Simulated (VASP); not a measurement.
Level of theory: PBEsol GGA, VASP's PBE PAW potentials (set 64) (plane waves; VASP).

The input files of a VASP run:

KPOINTS:
```
Automatic mesh
0
Gamma
6 6 4
0 0 0
```

### POSCAR
```
Ge
1
    3.9911686073     0.0000000000     0.0000000000
    0.0000000000     3.9911686073     0.0000000000
    0.0000000000     0.0000000000     5.6860297470
Ge
4
Direct
  0.0000000000   0.0000000000   0.0000000000
  0.5000000000   0.0000000000   0.2500000000
  0.5000000000   0.5000000000   0.5000000000
  0.0000000000   0.5000000000   0.7500000000
```

### INCAR
```
! general
SYSTEM  = Ge
PREC    = Accurate
ENCUT   = 400
LREAL   = .False.
LASPH   = .True.

! electronic loop
EDIFF   = 1E-6
NELM    = 100
ALGO    = Normal
LMAXMIX = 4

! smearing
ISMEAR  = 0
SIGMA   = 0.05

! functional
GGA     = PS

! ions
ISIF    = 2

! output
LWAVE   = .True.
LCHARG  = .False.
LORBIT  = 11
```

**KPOINTS_OPT**
```
k-points along high-symmetry lines
15
Line-mode
Reciprocal
  0.000000   0.000000   0.000000 ! GAMMA
  0.500000   0.500000   0.000000 ! S

  0.000000   0.000000   0.000000 ! GAMMA
  0.000000   0.000000   0.500000 ! Z

  0.000000   0.000000   0.000000 ! GAMMA
  0.500000   0.000000   0.000000 ! X

  0.000000   0.000000   0.000000 ! GAMMA
  0.000000   0.500000   0.000000 ! Y

  0.000000   0.000000   0.000000 ! GAMMA
  0.500000   0.000000   0.500000 ! U

  0.000000   0.000000   0.000000 ! GAMMA
  0.000000   0.500000   0.500000 ! T

  0.500000   0.500000   0.000000 ! S
  0.500000   0.500000   0.500000 ! R

  0.000000   0.000000   0.500000 ! Z
  0.500000   0.500000   0.500000 ! R
```

POTCAR, in this order: Ge_d (PBE.64 set). Program: vasp_std.

Output

### OSZICAR
```
       N       E                     dE             d eps       ncg     rms          rms(c)
DAV:   1     0.443627791191E+03    0.44363E+03   -0.25298E+04  2236   0.409E+03
DAV:   2     0.550820819594E+02   -0.38855E+03   -0.38304E+03  1988   0.744E+02
DAV:   3    -0.165893272915E+02   -0.71671E+02   -0.71003E+02  2288   0.202E+02
DAV:   4    -0.199446131495E+02   -0.33553E+01   -0.33487E+01  2181   0.536E+01
DAV:   5    -0.200131817674E+02   -0.68569E-01   -0.68556E-01  2299   0.831E+00    0.464E+00
DAV:   6    -0.198126714152E+02    0.20051E+00   -0.98842E-02  2460   0.298E+00    0.266E+00
DAV:   7    -0.197084849258E+02    0.10419E+00   -0.15313E-01  2137   0.298E+00    0.204E-01
DAV:   8    -0.197109213878E+02   -0.24365E-02   -0.17745E-02  2241   0.153E+00    0.932E-02
DAV:   9    -0.197112870072E+02   -0.36562E-03   -0.39463E-04  2384   0.128E-01    0.303E-02
DAV:  10    -0.197113268728E+02   -0.39866E-04   -0.81617E-05  2507   0.106E-01    0.735E-03
DAV:  11    -0.197113300469E+02   -0.31741E-05   -0.74304E-06  1850   0.207E-02    0.260E-03
DAV:  12    -0.197113301333E+02   -0.86369E-07   -0.47519E-07  1520   0.735E-03
   1 F= -.19711330E+02 E0= -.19711051E+02  d E =-.557331E-03
       N       E                     dE             ncg
       N       E                     dE             ncg
       N       E                     dE             ncg
       N       E                     dE             ncg
```

### OUTCAR
```
------------------------ aborting loop because EDIFF is reached ----------------------------------------
  FORCE on cell =-STRESS in cart. coord.  units (eV):
  Direction    XX          YY          ZZ          XY          YZ          ZX
  --------------------------------------------------------------------------------------
  Total        0.3310473      0.3310473     -0.2033573      0.0000000      0.0000000      0.0000000
  in kB        5.8558695      5.8558695     -3.5971714      0.0000000      0.0000000      0.0000000
  external PRESSURE =       2.7048559 kB  Pullay stress =       0.0000000 kB
  volume of cell :       90.58
      direct lattice vectors                 reciprocal lattice vectors
     3.991168607  0.000000000  0.000000000     0.250553183  0.000000000  0.000000000
     0.000000000  3.991168607  0.000000000     0.000000000  0.250553183  0.000000000
     0.000000000  0.000000000  5.686029747     0.000000000  0.000000000  0.175869639
 POSITION                                       TOTAL-FORCE (eV/Angst)
 -----------------------------------------------------------------------------------
      0.00000      0.00000      0.00000        -0.000000     -0.000000      0.000000
      1.99558      0.00000      1.42151         0.000000      0.000000     -0.000000
      1.99558      1.99558      2.84301        -0.000000     -0.000000      0.000000
      0.00000      1.99558      4.26452         0.000000      0.000000      0.000000
 -----------------------------------------------------------------------------------
    total drift:                                0.000000      0.000000      0.000000
  FREE ENERGIE OF THE ION-ELECTRON SYSTEM (eV)
  ---------------------------------------------------
  free  energy   TOTEN  =       -19.7113301333 eV

  energy  without entropy=      -19.7107728024  energy(sigma->0) =      -19.71105147

 total charge

# of ion       s       p       d       tot
------------------------------------------
    1        1.128   1.260  10.023  12.412
    2        1.128   1.260  10.023  12.412
    3        1.128   1.260  10.023  12.412
    4        1.128   1.260  10.023  12.412
--------------------------------------------------
tot          4.513   5.039  40.094  49.647
```
(Selected blocks of OUTCAR.)

File OUTCAR:
```
 val. band max:        4.8808115550   @ k =   0.0000   0.0000   0.0000

 cond. band min:       4.9820461853   @ k =   0.5000   0.0000   0.5000


 Fermi energy:         4.8883926575

 k-point     1 :       0.0000    0.0000    0.0000
  band No.  band energies     occupation
      1     -19.9284      2.00000
      2     -19.9284      2.00000
      3     -19.8941      2.00000
      4     -19.8941      2.00000
      5     -19.8900      2.00000
      6     -19.8587      2.00000
      7     -19.8547      2.00000
      8     -19.8423      2.00000
      9     -19.8423      2.00000
     10     -19.7392      2.00000
     11     -19.7392      2.00000
     12     -19.6817      2.00000
     13     -19.6817      2.00000
     14     -19.6455      2.00000
     15     -19.6447      2.00000
     16     -19.6447      2.00000
     17     -19.6315      2.00000
     18     -19.6303      2.00000
     19     -19.5884      2.00000
     20     -19.5884      2.00000
     21      -7.9338      2.00000
     22      -4.0635      2.00000
     23      -4.0635      2.00000
     24       1.8087      2.00000
     25       1.8087      2.00000
     26       4.8220      1.93964
     27       4.8526      1.68850
     28       4.8808      1.16979
     29       4.8808      1.16979
     30       5.5655      0.00000
     31       5.5655      0.00000
     32       7.3814      0.00000
     33       7.3818      0.00000

 k-point     2 :       0.1667    0.0000    0.0000
  band No.  band energies     occupation
      1     -19.9394      2.00000
      2     -19.9290      2.00000
      3     -19.9054      2.00000
      4     -19.8956      2.00000
      5     -19.8922      2.00000
      6     -19.8482      2.00000
      7     -19.8410      2.00000
      8     -19.8380      2.00000
      9     -19.8104      2.00000
     10     -19.7448      2.00000
     11     -19.7363      2.00000
     12     -19.7107      2.00000
     13     -19.6823      2.00000
     14     -19.6638      2.00000
     15     -19.6572      2.00000
...
```

The compound is Ge in the diamond structure. The cell is strained tetragonally: its c/a is 1.425, against √2 for the cubic crystal in this setting, and it is not relaxed along c, where stress remains. It holds four atoms, twice the primitive cell, so its bands are folded. Bands 28 and 29 meet at Γ, so PBEsol gives no gap here, whatever the printed band edges suggest.
